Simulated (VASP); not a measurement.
# YC2 (P6_3/mmc) in VASP: a series of runs

Runs on YC2. Level: PBEsol. Tasks: single point, relaxation of cell and atoms.

Program: VASP 6.6.1. These are calculated values, not measurements. Logs are shortened: lines on timing, memory, paths and dates and some standing lists are left out, and cuts for length are marked.

## (1) The cell of the first run

It takes space group P6_3/mmc (No. 194, hexagonal). The conventional cell has a = 3.596 Å, b = 3.596 Å, c = 4.428 Å, α = 90.00°, β = 90.00°, γ = 120.00°. Y (site symmetry -6m2) has 11 C at 2.08 to 2.35 Å within 2.7 Å. Within 2.9 Å of C (site symmetry -3m) lie 8 C at 2.21 to 2.35 Å and 6 Y at 2.35 Å. Within 2.7 Å of C (site symmetry -6m2) lie 5 Y at 2.08 to 2.21 Å and 6 C at 2.35 Å.

## (2) Single point, PBEsol

INCAR

```
SYSTEM = YC2
ALGO = Normal
EDIFF = 1E-6
ENCUT = 520
GGA = PS
ISIF = 2
ISMEAR = -1
LASPH = .TRUE.
LCHARG = .FALSE.
LREAL = .FALSE.
LWAVE = .FALSE.
NBANDS = 28
NELM = 100
PREC = Accurate
SIGMA = 0.1
```

KPOINTS

```
k-points
0
G
  12 12 8
  0 0 0
```

POSCAR

```
YC2
1.0
    3.5964336273      0.0000000000      0.0000000000
   -1.7982168136      3.1146028842      0.0000000000
    0.0000000000      0.0000000000      4.4278757776
Y C
2 4
Direct
    0.3333333333      0.6666666667      0.7500000000
    0.6666666667      0.3333333333      0.2500000000
    0.0000000000      0.0000000000      0.0000000000
    0.0000000000      0.0000000000      0.5000000000
    0.3333333333      0.6666666667      0.2500000000
    0.6666666667      0.3333333333      0.7500000000
```

Potentials or basis: VASP PAW PBE potentials, release 64 (Y_sv, C).

Command:

```
cat potpaw_PBE.64/Y_sv/POTCAR potpaw_PBE.64/C/POTCAR > POTCAR
mpirun -np 1 vasp_std > vasp.out
```

OUTCAR:

```text
SYSTEM = YC2
   EDIFF = 1E-6
   ENCUT = 520
   GGA = PS
   ISIF = 2
   ISMEAR = -1
   LASPH = .TRUE.
   LREAL = .FALSE.
   NELM = 100
   PREC = Accurate

 ion  position               nearest neighbor table
   1  0.333  0.667  0.750-   6 2.08   6 2.08   6 2.08   5 2.21   5 2.21   3 2.35   4 2.35   4 2.35
                             3 2.35   4 2.35   3 2.35   2 3.04   2 3.04   2 3.04   2 3.04   2 3.04
   2  0.667  0.333  0.250-   5 2.08   5 2.08   5 2.08   6 2.21   6 2.21   3 2.35   4 2.35   3 2.35
                             4 2.35   3 2.35   4 2.35   1 3.04   1 3.04   1 3.04   1 3.04   1 3.04
   3  0.000  0.000  0.000-   1 2.35   2 2.35   1 2.35   2 2.35   2 2.35   1 2.35
   4  0.000  0.000  0.500-   1 2.35   2 2.35   1 2.35   2 2.35   2 2.35   1 2.35
   5  0.333  0.667  0.250-   2 2.08   2 2.08   2 2.08   1 2.21   1 2.21
   6  0.667  0.333  0.750-   1 2.08   1 2.08   1 2.08   2 2.21   2 2.21

  LATTYP: Found a hexagonal cell.
 ALAT       =     3.5964336273
 C/A-ratio  =     1.2311851786

  Lattice vectors:

 A1 = (   3.5964336273,   0.0000000000,   0.0000000000)
 A2 = (  -1.7982168136,   3.1146028842,   0.0000000000)
 A3 = (   0.0000000000,   0.0000000000,   4.4278757776)

Analysis of symmetry for initial positions (statically):
=====================================================================
 Subroutine PRICEL returns:
 Original cell was already a primitive cell.

 Routine SETGRP: Setting up the symmetry group for a
 hexagonal supercell.

 Subroutine GETGRP returns: Found 24 space group operations
 (whereof 12 operations were pure point group operations)
 out of a pool of 24 trial point group operations.

The static configuration has the point symmetry D_3d.
 The point group associated with its full space group is D_6h.

Analysis of symmetry for dynamics (positions and initial velocities):
=====================================================================
 Subroutine PRICEL returns:
 Original cell was already a primitive cell.

 Routine SETGRP: Setting up the symmetry group for a
 hexagonal supercell.

 Subroutine GETGRP returns: Found 24 space group operations
 (whereof 12 operations were pure point group operations)
 out of a pool of 24 trial point group operations.

The dynamic configuration has the point symmetry D_3d.
 The point group associated with its full space group is D_6h.

 Subroutine INISYM returns: Found 24 space group operations
 (whereof 12 operations are pure point group operations),
 and found     1 'primitive' translations

----------------------------------------------------------------------------------------

                                     Primitive cell

  volume of cell :      49.5987

  direct lattice vectors                    reciprocal lattice vectors
     3.596433627  0.000000000  0.000000000     0.278053234  0.160534109  0.000000000
    -1.798216814  3.114602884  0.000000000     0.000000000  0.321068219  0.000000000
     0.000000000  0.000000000  4.427875778     0.000000000  0.000000000  0.225841927

  length of vectors
     3.596433627  3.596433627  4.427875778     0.321068219  0.321068219  0.225841927

  position of ions in fractional coordinates (direct lattice)
     0.333333333  0.666666667  0.750000000
     0.666666667  0.333333333  0.250000000
     0.000000000  0.000000000  0.000000000
     0.000000000  0.000000000  0.500000000
     0.333333333  0.666666667  0.250000000
     0.666666667  0.333333333  0.750000000

  ion indices of the primitive-cell ions
   primitive index   ion index
                 1           1
                 2           2
                 3           3
                 4           4
                 5           5
                 6           6

----------------------------------------------------------------------------------------

 KPOINTS: k-points

Automatic generation of k-mesh.
 Grid dimensions read from file:
 generate k-points for:   12   12    8

 Generating k-lattice:

  Cartesian coordinates                     Fractional coordinates (reciprocal lattice)
     0.023171103  0.013377842  0.000000000     0.083333333  0.000000000  0.000000000
     0.000000000  0.026755685  0.000000000     0.000000000  0.083333333  0.000000000
     0.000000000  0.000000000  0.028230241     0.000000000  0.000000000  0.125000000

  Length of vectors
     0.026755685  0.026755685  0.028230241

  Shift w.r.t. Gamma in fractional coordinates (k-lattice)
     0.000000000  0.000000000  0.000000000

 Subroutine IBZKPT returns following result:
 ===========================================

 Found     95 irreducible k-points:

 Following reciprocal coordinates:
            Coordinates               Weight
  0.000000  0.000000  0.000000      1.000000
  0.083333  0.000000  0.000000      6.000000
  0.166667  0.000000  0.000000      6.000000
  0.250000  0.000000  0.000000      6.000000
  0.333333  0.000000  0.000000      6.000000
  0.416667 -0.000000  0.000000      6.000000
[... 16 lines left out ...]
  0.250000  0.000000  0.125000     12.000000
  0.333333  0.000000  0.125000     12.000000
 [... further k-points ...]
   k-points           NKPTS =     95   k-points in BZ     NKDIM =     95   number of bands    NBANDS=     28
   number of dos      NEDOS =    301   number of ions     NIONS =      6
   total plane-waves  NPLWV =  28224
   dimension x,y,z NGX =    28 NGY =   28 NGZ =   36
   dimension x,y,z NGXF=    56 NGYF=   56 NGZF=   72
   ions per type =               2   4
   NGX,Y,Z   is equivalent  to a cutoff of  12.94, 12.94, 13.52 a.u.
   NGXF,Y,Z  is equivalent  to a cutoff of  25.89, 25.89, 27.03 a.u.
 SYSTEM =  YC2
   PREC   = accura    normal or accurate (medium, high low for compatibility)
   ISTART =      0    job   : 0-new  1-cont  2-samecut
   ICHARG =      2    charge: 1-file 2-atom 10-const
   ISPIN  =      1    spin polarized calculation?
   LNONCOLLINEAR =      F non collinear calculations
   LSORBIT =      F    spin-orbit coupling
   LASPH  =      T    aspherical Exc in radial PAW
   ENCUT  =  520.0 eV  38.22 Ry    6.18 a.u.   6.69  6.69  8.23*2*pi/ulx,y,z
   NELM   =    100;   NELMIN=  2; NELMDL= -5     # of ELM steps
   EDIFF  = 0.1E-05   stopping-criterion for ELM
   LREAL  =      F    real-space projection
   EDIFFG = 0.1E-04   stopping-criterion for IOM
   NSW    =      0    number of steps for IOM
   IBRION =     -1    ionic relax: 0-MD 1-quasi-New 2-CG
   NFREE  =      0    steps in history (QN), initial steepest desc. (CG)
   ISIF   =      2    stress and relaxation
   ISYM   =      2    0-nonsym 1-usesym 2-fastsym
   POTIM  = 0.5000    time-step for ionic-motion
   TEBEG  =    0.0;   TEEND  =   0.0 temperature during run
   PSTRESS=    0.0 pullay stress
   NELECT =      38.0000    total number of electrons
   NUPDOWN=      -1.0000    fix difference up-down
   EMIN   =  10.00;   EMAX   =-10.00  energy-range for DOS
   EFERMI =   0.00;   METHOD = LEGACY
   ISMEAR =    -1;   SIGMA  =   0.10  broadening in eV -4-tet -1-fermi 0-gaus
   EFERMI_NEDOS =   21; number of points for ismear=-14 and -15
   IALGO  =     38    algorithm
   IMIX   =      4    mixing-type and parameters
     AMIX     =   0.40;   BMIX     =  1.00
     AMIX_MAG =   1.60;   BMIX_MAG =  1.00
  volume/ion in A,a.u.               =       8.27        55.78
  Fermi-wavevector in a.u.,A,eV,Ry     =   1.498003  2.830815 30.531645  2.244013
  Thomas-Fermi vector in A             =   2.609818
   LORBIT       =      0    0 simple, 1 ext, 2 COOP (PROOUT), +10 PAW based schemes
   GGA     = PS    functional components
   LHFCALC =     F    Hartree Fock is set to
   AEXX    =    0.0000 exact exchange contribution
   IVDW    =     0    specifies the selected vdW correction
   LEPSILON=     F    determine dielectric tensor
   LRPA    =     F    only Hartree local field effects (RPA)
 non-spin polarized calculation
  energy-cutoff  :      520.00
  volume of cell :       49.60
 maximum number of plane-waves:      1373
 NGX is ok and might be reduce to    28
   NGX = 13   NGY = 13   NGZ = 17

 number of electron      38.0000000 magnetization

 Free energy of the ion-electron system (eV)
  ---------------------------------------------------
  ext. energy  EPLUGINS =         0.00000000
  ---------------------------------------------------
  free energy    TOTEN  =       -36.78728880 eV

  energy without entropy =      -36.65883318  energy(sigma->0) =      -36.72306099

 E-fermi :   8.6113     XC(G=0): -13.8131

 val. band max:        8.6016187443   @ k =   0.2500   0.2500   0.3750
 cond. band min:       8.6128799117   @ k =   0.2500   0.1667   0.3750
 fundamental gap:      0.0112611673
 Fermi energy:         8.6112964295

 k-point     1 :       0.0000    0.0000    0.0000
  band No.  band energies     occupation
      1     -31.7926      2.00000
      2     -31.1233      2.00000
      3     -13.6470      2.00000
      4     -12.3233      2.00000
      5     -12.3233      2.00000
      6     -11.6164      2.00000
[... 20 lines left out ...]
     27      14.6179      0.00000
     28      20.5577      0.00000

 k-point     2 :       0.0833    0.0000    0.0000
  band No.  band energies     occupation
      1     -31.7768      2.00000
      2     -31.1272      2.00000
      3     -13.6024      2.00000
      4     -12.4314      2.00000
      5     -12.3754      2.00000
      6     -11.7555      2.00000
[... 20 lines left out ...]
     27      14.5521      0.00000
     28      20.1793      0.00000

 k-point     3 :       0.1667    0.0000    0.0000
  band No.  band energies     occupation
      1     -31.7317      2.00000
      2     -31.1398      2.00000
      3     -13.4723      2.00000
      4     -12.7305      2.00000
      5     -12.5035      2.00000
      6     -12.0668      2.00000
[... 20 lines left out ...]
     27      14.3726      0.00000
     28      19.2083      0.00000

 k-point     4 :       0.2500    0.0000    0.0000
  band No.  band energies     occupation
      1     -31.6640      2.00000
      2     -31.1627      2.00000
      3     -13.2691      2.00000
      4     -13.1314      2.00000
      5     -12.6563      2.00000
      6     -12.3911      2.00000
[... 20 lines left out ...]
     27      14.5780      0.00000
     28      18.3519      0.00000

 k-point     5 :       0.3333    0.0000    0.0000
  band No.  band energies     occupation
      1     -31.5850      2.00000
      2     -31.1967      2.00000
      3     -13.5076      2.00000
      4     -13.0173      2.00000
      5     -12.7927      2.00000
      6     -12.6543      2.00000
[... 20 lines left out ...]
     27      15.9625      0.00000
     28      17.3628      0.00000

 k-point     6 :       0.4167   -0.0000    0.0000
  band No.  band energies     occupation
      1     -31.5122      2.00000
      2     -31.2363      2.00000
      3     -13.7652      2.00000
      4     -12.8851      2.00000
      5     -12.8249      2.00000
      6     -12.7676      2.00000
[... 463 lines left out ...]
      5     -12.3461      2.00000
      6     -11.8229      2.00000
[... 20 lines left out ...]
     27      15.0399      0.00000
     28      19.1112      0.00000

 k-point    22 :       0.1667    0.0000    0.1250
  band No.  band energies     occupation
      1     -31.7100      2.00000
      2     -31.1632      2.00000
      3     -13.4854      2.00000
      4     -12.6345      2.00000
      5     -12.4697      2.00000
      6     -12.1674      2.00000
[... 20 lines left out ...]
     27      15.2863      0.00000
     28      18.6195      0.00000

 k-point    23 :       0.2500    0.0000    0.1250
  band No.  band energies     occupation
      1     -31.6454      2.00000
      2     -31.1822      2.00000
      3     -13.4789      2.00000
      4     -12.8943      2.00000
      5     -12.6178      2.00000
      6     -12.4651      2.00000
[... 20 lines left out ...]
     27      15.6274      0.00000
     28      18.0204      0.00000

 k-point    24 :       0.3333    0.0000    0.1250
  band No.  band energies     occupation
      1     -31.5702      2.00000
      2     -31.2114      2.00000
      3     -13.6666      2.00000
      4     -12.9902      2.00000
      5     -12.7505      2.00000
      6     -12.6005      2.00000
[... 20 lines left out ...]
     27      16.1140      0.00000
     28      17.1165      0.00000

 [... further k-points ...]

------------------------ aborting loop because EDIFF is reached ----------------------------------------

  FORCE on cell =-STRESS in cart. coord.  units (eV):
  Direction    XX          YY          ZZ          XY          YZ          ZX
  --------------------------------------------------------------------------------------
  -------------------------------------------------------------------------------------
  Total       36.9625497     36.9625497     36.9112868      0.0000000     -0.0000000      0.0000000
  in kB     1193.9945509   1193.9945508   1192.3386145      0.0000000     -0.0000000      0.0000000
  external PRESSURE =    1193.4425721 kB  Pullay stress =       0.0000000 kB

 VOLUME and BASIS-vectors are now :
 -----------------------------------------------------------------------------
  energy-cutoff  :      520.00
  volume of cell :       49.60
      direct lattice vectors                 reciprocal lattice vectors
     3.596433627  0.000000000  0.000000000     0.278053234  0.160534109  0.000000000
    -1.798216814  3.114602884  0.000000000     0.000000000  0.321068219  0.000000000
     0.000000000  0.000000000  4.427875778     0.000000000  0.000000000  0.225841927

 POSITION                                       TOTAL-FORCE (eV/Angst)
 -----------------------------------------------------------------------------------
     -0.00000      2.07640      3.32091        -0.000000      0.000000      0.000000
      1.79822      1.03820      1.10697         0.000000      0.000000      0.000000
      0.00000      0.00000      0.00000        -0.000000      0.000000      0.000000
      0.00000      0.00000      2.21394        -0.000000      0.000000      0.000000
     -0.00000      2.07640      1.10697        -0.000000     -0.000000      0.000000
      1.79822      1.03820      3.32091         0.000000     -0.000000      0.000000
 -----------------------------------------------------------------------------------
    total drift:                               -0.000000      0.000000     -0.000000

  FREE ENERGIE OF THE ION-ELECTRON SYSTEM (eV)
  ---------------------------------------------------
  free  energy   TOTEN  =       -36.7872887969 eV

  energy  without entropy=      -36.6588331811  energy(sigma->0) =      -36.72306099
```

Wall time 1.8 min (1 thread of Intel Xeon Platinum 8559C (Emerald Rapids), shared host); peak memory 0.27 GiB.

Results:

| Item | Value |
| --- | --- |
| Free energy | -36.7873 eV |
| Pressure | 119.3 GPa |
| Band gap on the k mesh | zero (bands 19 and 20 overlap by 3.06 eV) |

Stress tensor (GPa, compression positive):
```
119.40   0.00   0.00
  0.00 119.40   0.00
  0.00   0.00 119.23
```

Caveat: the cell stands under pressure; the PAW data sets were made with another functional, which shifts forces and pressure a little.

(Part 1 of 2 ends here.)
